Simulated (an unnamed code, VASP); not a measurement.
# Cross-check of GeSe (puckered GeSe monolayer) between VASP and the unnamed code, part 2 of 2

Wanted: the spread between two codes on one cell, functional and k mesh. Of the first pair: The structure shown is the start of the unnamed-code relaxation below; VASP solves that cell, so the two are compared at the walk's first step.

VASP 6.6.1 and the unnamed code.

So far: The starting structure; the unnamed code: relaxation, PBE with D3(BJ); VASP: single point, PBE with D3(BJ), start cell, pair 1.

## Step 3: VASP: single point, PBE with D3(BJ), start cell, pair 1 (continued)

Level of this step: PBE with D3(BJ); plane waves and PAW (Ge_d, Se) (VASP).

Numbers of over 12 decimals in the logs are rounded to 6 here.

OUTCAR, selected parts (step 3):

```text
ion  position               nearest neighbor table
   1  0.060  0.000  0.464-   4 2.55   3 2.57   3 2.57
   2  0.560  0.500  0.536-   3 2.55   4 2.57   4 2.57
   3  0.440  0.500  0.467-   2 2.55   1 2.57   1 2.57
   4  0.940  0.000  0.533-   1 2.55   2 2.57   2 2.57

  LATTYP: Found a simple orthorhombic cell.
 ALAT       =     3.9800000000
 B/A-ratio  =     1.0703517588
 C/A-ratio  =     9.0944723618

 Subroutine GETGRP returns: Found  4 space group operations
 (whereof  2 operations were pure point group operations)

The static configuration has the point symmetry C_1h.
 The point group associated with its full space group is C_2v.

 Found     25 irreducible k-points:

   k-points           NKPTS =     25   k-points in BZ     NKDIM =     25   number of bands    NBANDS=     26

   dimension x,y,z NGX =    28 NGY =   28 NGZ =  240
   dimension x,y,z NGXF=    56 NGYF=   56 NGZF=  480

   ENCUT  =  410.0 eV  30.13 Ry    5.49 a.u.   7.03  6.57 59.76*2*pi/ulx,y,z

   NELECT =      40.0000    total number of electrons

 k-points in reciprocal lattice and weights: Automatic mesh
   0.00000000  0.00000000  0.00000000       0.016
   0.12500000  0.00000000  0.00000000       0.031
   0.25000000  0.00000000  0.00000000       0.031
   0.37500000  0.00000000  0.00000000       0.031
   0.50000000  0.00000000  0.00000000       0.016
   0.00000000  0.12500000  0.00000000       0.031
   0.12500000  0.12500000  0.00000000       0.062
   0.25000000  0.12500000  0.00000000       0.062
   0.37500000  0.12500000  0.00000000       0.062
[...]
0.37500000  0.50000000  0.00000000       0.031
   0.50000000  0.50000000  0.00000000       0.016

 dipolmoment           0.000000      0.000000     -0.000000 electrons x Angstroem

 average (electrostatic) potential at core
       1 -82.3898       2 -82.3898       3 -61.4907       4 -61.4907

 E-fermi :  -2.7510

 k-point     1 :       0.0000    0.0000    0.0000
  band No.  band energies     occupation
    ...
     16      -6.7645      2.00000
     17      -6.4703      2.00000
     18      -5.3552      2.00000
     19      -4.7904      2.00000
     20      -3.5142      2.00000
     21      -1.8762      0.00000
     22      -0.9755      0.00000
     23      -0.3014      0.00000
     24       0.8573      0.00000
     25       0.9458      0.00000
    ...

 k-point     2 :       0.1250    0.0000    0.0000
  band No.  band energies     occupation
    ...
     16      -6.6722      2.00000
     17      -6.2569      2.00000
     18      -5.3256      2.00000
     19      -4.4958      2.00000
     20      -3.7008      2.00000
     21      -1.7671      0.00000
     22      -0.7906      0.00000
     23      -0.6336      0.00000
     24       0.5270      0.00000
     25       0.9743      0.00000
    ...

 k-point     3 :       0.2500    0.0000    0.0000
  band No.  band energies     occupation
    ...
     16      -6.4091      2.00000
     17      -5.7650      2.00000
     18      -5.2820      2.00000
     19      -4.1533      2.00000
     20      -3.8600      2.00000
     21      -1.4565      0.00000
     22      -1.4427      0.00000
     23      -0.5665      0.00000
     24      -0.2141      0.00000
     25       1.0144      0.00000
    ...

 Edisp (eV)   -0.94291

  Total       1.37343     0.33844     0.10973     0.00000     0.00000     0.00000
  in kB       3.58562     0.88358     0.28647     0.00000     0.00000     0.00000
  external pressure =        1.59 kB  Pullay stress =        0.00 kB

  energy-cutoff  :      410.00
  volume of cell :      613.70
      direct lattice vectors                 reciprocal lattice vectors
     4.260000000  0.000000000  0.000000000     0.234741784  0.000000000  0.000000000
     0.000000000  3.980000000  0.000000000     0.000000000  0.251256281  0.000000000
     0.000000000  0.000000000 36.196000000     0.000000000  0.000000000  0.027627362

 POSITION                                       TOTAL-FORCE (eV/Angst)
 -----------------------------------------------------------------------------------
      0.25560      0.00000     16.80000        -0.509275      0.000000     -0.010206
      2.38560      1.99000     19.39600        -0.509275      0.000000      0.010206
      1.87440      1.99000     16.90000         0.509275      0.000000     -0.085773
      4.00440      0.00000     19.29600         0.509275      0.000000      0.085773
 -----------------------------------------------------------------------------------
    total drift:                               -0.000984      0.000000      0.000051

  FREE ENERGIE OF THE ION-ELECTRON SYSTEM (eV)
  ---------------------------------------------------
  free  energy   TOTEN  =       -17.6900795752 eV

  energy  without entropy=      -17.6900794125  energy(sigma->0) =      -17.69007949

 vacuum level on the upper side and lower side of the slab         1.331         1.331

 total charge
# of ion       s       p       d       tot
------------------------------------------
    1        1.320   0.813  10.021  12.154
    2        1.320   0.813  10.021  12.154
    3        1.472   2.326   0.033   3.832
    4        1.472   2.326   0.033   3.832
--------------------------------------------------
tot          5.585   6.277  20.109  31.971

[... 3 further parts left out ...]
```

## Step 4: Side by side

Known differences besides the potentials themselves: the unnamed code cuts the interaction across the vacuum, VASP repeats the sheet with a dipole correction (LDIPOL); the data sets hold 60 valence electrons in the unnamed code (on its default PAW (the set named soft_2) files) and 40 in VASP; the cutoff is 420 eV in the unnamed code and 410 eV in VASP. Total energies have different zeros and are not compared.

Forces (eV/Å; atoms numbered as in POSCAR):

| atom | unnamed code x, y, z | VASP x, y, z |
| --- | --- | --- |
| Ge1 | -0.496, 0.000, 0.003 | -0.509, 0.000, -0.010 |
| Ge2 | -0.496, 0.000, -0.003 | -0.509, 0.000, 0.010 |
| Se3 | 0.496, 0.000, -0.073 | 0.509, 0.000, -0.086 |
| Se4 | 0.496, 0.000, 0.073 | 0.509, 0.000, 0.086 |

The forces differ by 11 meV/Å r.m.s., which is 3.6 % of the r.m.s. force of 0.296 eV/Å (both taken over all components). Where the cell holds vacuum, a pressure given here is an average over it and none of the material.

## Step 5: unnamed code: relaxation, PBE with D3(BJ)

This run makes the geometry at which the two programs are then compared.

The structure compared here is the end of the unnamed-code relaxation.

This is the run of step 2 again, met here at its other cell.

## Step 6: VASP: single point, PBE with D3(BJ), relaxed cell, pair 2

The same cell, functional, mesh and smearing now go to VASP, with its own data sets.

Contents of INCAR:

```
SYSTEM = GeSe
PREC = Accurate
ENCUT = 410
EDIFF = 1E-06
NELM = 120
ISMEAR = -1
SIGMA = 0.05
LREAL = .FALSE.
ALGO = Normal
GGA = PE
IVDW = 12
NBANDS = 26
LORBIT = 11
LWAVE = .FALSE.
LCHARG = .FALSE.
ISIF = 2
LDIPOL = .TRUE.
IDIPOL = 3
DIPOL = 0.5 0.5 0.5
LVHAR = .TRUE.
LASPH = .TRUE.
GGA_COMPAT = .FALSE.
EFERMI = MIDGAP
NELMDL = -8
KPAR = 2
```

Contents of POSCAR:

```
GeSe
1.0
    4.2470481443      0.0000000000      0.0000000000
    0.0000000000      3.9578649448      0.0000000000
    0.0000000000      0.0000000000     36.1959999996
Ge Se
2 2
Direct
    0.0416622935      0.0000000000      0.4664795842
    0.5416622935      0.5000000000      0.5335204158
    0.4583377065      0.5000000000      0.4641979727
    0.9583377065      0.0000000000      0.5358020273
```

Contents of KPOINTS:

```
Automatic mesh
0
Gamma
8 8 1
0 0 0
```

Potentials, in the order of the species: Ge_d and Se (PBE family, release 64).

The run is started by

```console
$ mpirun -np 2 vasp_std
```

The program printed:

```text
[... set-up lines as in an earlier step ...]
 entering main loop
       N       E                     dE             d eps       ncg     rms          rms(c)
DAV:   1     0.261203726560E+03    0.26120E+03   -0.15917E+04  1524   0.117E+03
DAV:   2     0.216010560849E+02   -0.23960E+03   -0.23493E+03  1802   0.244E+02
DAV:   3    -0.158024395442E+02   -0.37403E+02   -0.37302E+02  1902   0.114E+02
DAV:   4    -0.170365584266E+02   -0.12341E+01   -0.12288E+01  1604   0.271E+01
[...]
DAV:  24    -0.168317984324E+02   -0.11950E-05   -0.19570E-08  1114   0.822E-04    0.636E-05
DAV:  25    -0.168317994522E+02   -0.10198E-05   -0.13908E-08   930   0.585E-04    0.445E-05
DAV:  26    -0.168317995981E+02   -0.14588E-06   -0.13600E-09   832   0.343E-04
   1 F= -.17773414E+02 E0= -.17773413E+02  d E =-.809151E-06
```

Hardware: 2 MPI ranks of Intel Xeon Platinum 8488C (Sapphire Rapids), shared host.

Parts of OUTCAR (step 6):

```text
 Edisp (eV)   -0.94161

  Total      -0.09619    -0.07241    -0.05411     0.00000     0.00000     0.00000
  in kB      -0.25330    -0.19068    -0.14248     0.00000     0.00000     0.00000
  external pressure =       -0.20 kB  Pullay stress =        0.00 kB

 POSITION                                       TOTAL-FORCE (eV/Angst)
 -----------------------------------------------------------------------------------
      0.17694      0.00000     16.88470        -0.010128      0.000000     -0.013472
      2.30047      1.97893     19.31130        -0.010128      0.000000      0.013472
      1.94658      1.97893     16.80211         0.010128      0.000000     -0.015857
      4.07011      0.00000     19.39389         0.010128      0.000000      0.015857
 -----------------------------------------------------------------------------------
    total drift:                               -0.003545     -0.000000      0.000057

  FREE ENERGIE OF THE ION-ELECTRON SYSTEM (eV)
  ---------------------------------------------------
  free  energy   TOTEN  =       -17.7734138448 eV

  energy  without entropy=      -17.7734130357  energy(sigma->0) =      -17.77341344

[... 1 part as in an earlier step ...]

[... 2 further parts left out ...]
[key lines of the parts left out:]
E-fermi :  -2.5803
```

## Step 7: Side by side

What differs besides the data sets and the points named for the pairs above, as far as they apply: the data sets hold 60 valence electrons in the unnamed code (on its default PAW (the set named soft_2) files) and 40 in VASP. Total energies have different zeros and are not compared.

The two programs side by side:

| quantity | unnamed code | VASP | difference |
| --- | --- | --- | --- |
| gap on the k mesh (eV) | 1.186 | 1.183 | +0.003 |

The largest component of a force difference here is 16 meV/Å. A gap on the mesh is an upper bound, since the band edges may lie between its points. Where the cell holds vacuum, a pressure given here is an average over it and none of the material.

## Step 8: Summary of results

```
r.m.s. force difference (single point, PBE with D3(BJ), start cell, pair 1)           : 3.6 % of the r.m.s. force
difference in gap on the k mesh (single point, PBE with D3(BJ), relaxed cell, pair 2) : 0.0028 eV
r.m.s. force difference (single point, PBE with D3(BJ), relaxed cell, pair 2)         : 10 meV/Å
```

**Reading.** The r.m.s. force difference is 3.6 % of the r.m.s. force (single point, PBE with D3(BJ), start cell, pair 1), beyond the 3 % picked in this series as the mark of a large difference. The data sets hold unlike numbers of valence electrons (60 in the unnamed code and 40 in VASP), so part of the differences may come from the potentials. Such differences can come from data sets, numerical settings and the points named under the comparisons, not from the functional's error against experiment.

[Lines on the potential files, build, host, timing and source positions are cut from VASP's logs without a mark.]

[Logs are printed without paths, hosts, clocks, repeated set-up lines and the standing remarks that a program may print on its own settings, such as how far it seeks lower states.]

[Hosts, paths, dates, database ids (printed as entryN), source tags and the programs' standing remarks are cut or masked in the printed files.]

[VASP runs that did not converge can be left out without a line of their own.]
